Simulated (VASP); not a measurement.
Method: PBEsol GGA, VASP's PBE PAW potentials (set 64) (plane waves; VASP 6.6.1).

A VASP calculation is set up with these files.

### INCAR
```
SYSTEM = Si
PREC = Accurate
ENCUT = 500
EDIFF = 1E-6
NELM = 100
ALGO = Normal
LREAL = .FALSE.
LASPH = .TRUE.
ISMEAR = 0
SIGMA = 0.05
GGA = PS
LWAVE = .FALSE.
LCHARG = .FALSE.
IBRION = 2
ISIF = 3
NSW = 30
EDIFFG = -0.01
LATTICE_CONSTRAINTS = .FALSE. .FALSE. .TRUE.
```

### POSCAR
```
Si
1
    5.5737370356     0.0000000000     0.0000000000
    0.0000000000     3.9693818723     0.0000000000
    0.0000000000     0.0000000000     3.7612783566
Si
4
Direct
  0.0000000000   0.0000000000   0.0000000000
  0.2500000000   0.0000000000   0.5000000000
  0.5000000000   0.5000000000   0.5000000000
  0.7500000000   0.5000000000   0.0000000000
```

**KPOINTS**
```
K-points
0
gamma
 4 6 6
```

POTCAR, in this order: Si (PBE.64 set). Program: vasp_std.

Output of the run:

**OSZICAR**
```
       N       E                     dE             d eps       ncg     rms          rms(c)
DAV:   1     0.282082283750E+02    0.28208E+02   -0.58313E+03  1152   0.102E+03
DAV:   2    -0.209726952694E+02   -0.49181E+02   -0.44754E+02  1572   0.138E+02
DAV:   3    -0.232445262397E+02   -0.22718E+01   -0.22451E+01  1496   0.289E+01
DAV:   4    -0.232804844065E+02   -0.35958E-01   -0.35902E-01  1384   0.448E+00
DAV:   5    -0.232814152552E+02   -0.93085E-03   -0.93054E-03  1460   0.628E-01    0.672E+00
DAV:   6    -0.229916813742E+02    0.28973E+00   -0.14437E-01  1308   0.212E+00    0.402E+00
DAV:   7    -0.228596460291E+02    0.13204E+00   -0.27636E-01  1292   0.297E+00    0.247E-01
DAV:   8    -0.228606150410E+02   -0.96901E-03   -0.16753E-02  1308   0.914E-01    0.131E-01
DAV:   9    -0.228607320811E+02   -0.11704E-03   -0.64665E-04  1400   0.181E-01    0.860E-02
DAV:  10    -0.228607827015E+02   -0.50620E-04   -0.12110E-04  1328   0.711E-02    0.200E-02
DAV:  11    -0.228607852499E+02   -0.25484E-05   -0.13593E-05  1404   0.242E-02    0.151E-02
DAV:  12    -0.228607857646E+02   -0.51466E-06   -0.10393E-06   820   0.767E-03
   1 F= -.22860786E+02 E0= -.22860786E+02  d E =-.228608E+02
       N       E                     dE             d eps       ncg     rms          rms(c)
DAV:   1    -0.228791833682E+02   -0.18398E-01   -0.13620E+00  1288   0.725E+00    0.676E-01
DAV:   2    -0.228775855831E+02    0.15978E-02   -0.81507E-02  1332   0.203E+00    0.369E-01
DAV:   3    -0.228718540891E+02    0.57315E-02   -0.84858E-03  1304   0.655E-01    0.879E-02
DAV:   4    -0.228717336346E+02    0.12045E-03   -0.22410E-03  1360   0.283E-01    0.536E-02
DAV:   5    -0.228717108851E+02    0.22749E-04   -0.87988E-05  1328   0.690E-02    0.180E-02
DAV:   6    -0.228717095479E+02    0.13372E-05   -0.80417E-06  1312   0.182E-02    0.612E-03
DAV:   7    -0.228717094280E+02    0.11990E-06   -0.71760E-07   732   0.581E-03
   2 F= -.22871709E+02 E0= -.22871702E+02  d E =-.109237E-01
       N       E                     dE             d eps       ncg     rms          rms(c)
DAV:   1    -0.228816979496E+02   -0.99884E-02   -0.22704E-01  1264   0.296E+00    0.284E-01
DAV:   2    -0.228813698379E+02    0.32811E-03   -0.12908E-02  1320   0.814E-01    0.145E-01
DAV:   3    -0.228804480147E+02    0.92182E-03   -0.14379E-03  1300   0.265E-01    0.338E-02
DAV:   4    -0.228804364621E+02    0.11553E-04   -0.35060E-04  1336   0.112E-01    0.246E-02
DAV:   5    -0.228804351990E+02    0.12631E-05   -0.11429E-05  1336   0.254E-02    0.115E-02
DAV:   6    -0.228804357477E+02   -0.54870E-06   -0.17721E-06   732   0.881E-03
   3 F= -.22880436E+02 E0= -.22880435E+02  d E =-.196500E-01
       N       E                     dE             d eps       ncg     rms          rms(c)
DAV:   1    -0.228804292761E+02    0.59229E-05   -0.17911E-04  1268   0.837E-02    0.868E-03
DAV:   2    -0.228804289052E+02    0.37087E-06   -0.10048E-05  1292   0.226E-02    0.456E-03
DAV:   3    -0.228804280070E+02    0.89816E-06   -0.10436E-06   664   0.749E-03
   4 F= -.22880428E+02 E0= -.22880428E+02  d E =-.196422E-01
       N       E                     dE             d eps       ncg     rms          rms(c)
DAV:   1    -0.228806128870E+02   -0.18398E-03   -0.17056E-03  1200   0.262E-01    0.299E-02
DAV:   2    -0.228805798208E+02    0.33066E-04   -0.77028E-05  1392   0.581E-02    0.177E-02
DAV:   3    -0.228805671685E+02    0.12652E-04   -0.34003E-05  1280   0.353E-02    0.411E-03
DAV:   4    -0.228805675338E+02   -0.36529E-06   -0.35295E-06  1136   0.129E-02
   5 F= -.22880568E+02 E0= -.22880566E+02  d E =-.139527E-03
       N       E                     dE             d eps       ncg     rms          rms(c)
DAV:   1    -0.228805838761E+02   -0.16708E-04   -0.22656E-04  1192   0.959E-02    0.105E-02
DAV:   2    -0.228805795673E+02    0.43088E-05   -0.10147E-05  1392   0.210E-02    0.595E-03
DAV:   3    -0.228805780368E+02    0.15305E-05   -0.44369E-06  1232   0.127E-02    0.176E-03
DAV:   4    -0.228805781512E+02   -0.11444E-06   -0.40178E-07   624   0.462E-03
   6 F= -.22880578E+02 E0= -.22880576E+02  d E =-.150144E-03
```

File OUTCAR:
```
------------------------ aborting loop because EDIFF is reached ----------------------------------------
  FORCE on cell =-STRESS in cart. coord.  units (eV):
  Direction    XX          YY          ZZ          XY          YZ          ZX
  --------------------------------------------------------------------------------------
  Total       -2.6416998     -3.3629630     -0.0343890      0.0000000      0.0000000      0.0000000
  in kB      -50.3630472    -64.1136683     -0.6556133      0.0000000      0.0000000      0.0000000
  external PRESSURE =     -38.3774429 kB  Pullay stress =       0.0000000 kB
  volume of cell :       84.04
      direct lattice vectors                 reciprocal lattice vectors
     5.573737036  0.000000000  0.000000000     0.179412842  0.000000000  0.000000000
     0.000000000  3.969381872  0.000000000     0.000000000  0.251928394  0.000000000
     0.000000000  0.000000000  3.798504887     0.000000000  0.000000000  0.263261475
 POSITION                                       TOTAL-FORCE (eV/Angst)
 -----------------------------------------------------------------------------------
      5.55928      3.96938      0.00000         0.009145      0.000000      0.000000
      1.40789      3.96938      1.89925        -0.009145     -0.000000     -0.000000
      2.77241      1.98469      1.89925         0.009145      0.000000      0.000000
      4.19476      1.98469      0.00000        -0.009145     -0.000000     -0.000000
 -----------------------------------------------------------------------------------
    total drift:                               -0.000000      0.000000      0.000000
  FREE ENERGIE OF THE ION-ELECTRON SYSTEM (eV)
  ---------------------------------------------------
  free  energy   TOTEN  =       -22.8805781512 eV

  energy  without entropy=      -22.8805738220  energy(sigma->0) =      -22.88057599

 reached required accuracy - stopping structural energy minimisation
```
(Selected blocks of OUTCAR.)

File CONTCAR:
```
Si
   1.00000000000000
     5.5737370355999998    0.0000000000000000    0.0000000000000000
     0.0000000000000000    3.9693818723000001    0.0000000000000000
     0.0000000000000000    0.0000000000000000    3.7985048873258385
  Si
     4
Direct
     0.9974058473258592    1.0000000000000000    0.0000000000000000
     0.2525941526741408    1.0000000000000000    0.5000000000000000
     0.4974058473258592    0.5000000000000000    0.5000000000000000
     0.7525941526741408    0.5000000000000000    0.0000000000000000
```

### OUTCAR
```
 val. band max:        5.5504233486   @ k =   0.0000   0.0000   0.0000

 cond. band min:       5.7626813217   @ k =   0.0000   0.0000   0.0000


 Fermi energy:         5.6565523487

 k-point     1 :       0.0000    0.0000    0.0000
  band No.  band energies     occupation
      1      -6.3488      2.00000
      2      -2.5069      2.00000
      3      -2.3307      2.00000
      4       2.3771      2.00000
      5       2.9249      2.00000
      6       5.1726      2.00000
      7       5.2341      2.00000
      8       5.5504      1.99732
      9       5.7627      0.00268
     10       6.3897      0.00000
     11       7.5202      0.00000
     12       7.5583      0.00000

 k-point     2 :       0.2500    0.0000    0.0000
  band No.  band energies     occupation
      1      -6.0906      2.00000
      2      -4.0824      2.00000
      3      -0.4404      2.00000
      4       2.6143      2.00000
      5       3.1541      2.00000
      6       3.8455      2.00000
      7       4.3659      2.00000
      8       4.8212      2.00000
      9       5.8970      0.00000
     10       6.9476      0.00000
     11       7.2854      0.00000
     12       8.7119      0.00000

 k-point     3 :       0.5000    0.0000    0.0000
  band No.  band energies     occupation
      1      -5.3250      2.00000
      2      -5.3250      2.00000
      3       1.7042      2.00000
      4       1.7042      2.00000
      5       3.3082      2.00000
      6       3.3082      2.00000
      7       3.8210      2.00000
      8       3.8210      2.00000
      9       6.4484      0.00000
     10       6.4484      0.00000
     11       8.3689      0.00000
     12       8.3689      0.00000

 k-point     4 :       0.0000    0.1667    0.0000
  band No.  band energies     occupation
      1      -6.1260      2.00000
      2      -2.6638      2.00000
      3      -2.0842      2.00000
      4       1.5051      2.00000
      5       3.1005      2.00000
      6       3.5656      2.00000
...
```

The compound is Si in the diamond structure. This cell stands for a (110) film, stretched in the plane by roughly 3 % along both axes. The two strains aren't quite equal, since the held lengths miss the cubic ratio of √2. The four-atom cell is twice the primitive one, so states from the zone edge fold onto Γ: both band edges at Γ don't show that the gap is direct, and they are read on the k-mesh only. Symmetry was kept, so distortions that lower it aren't found.
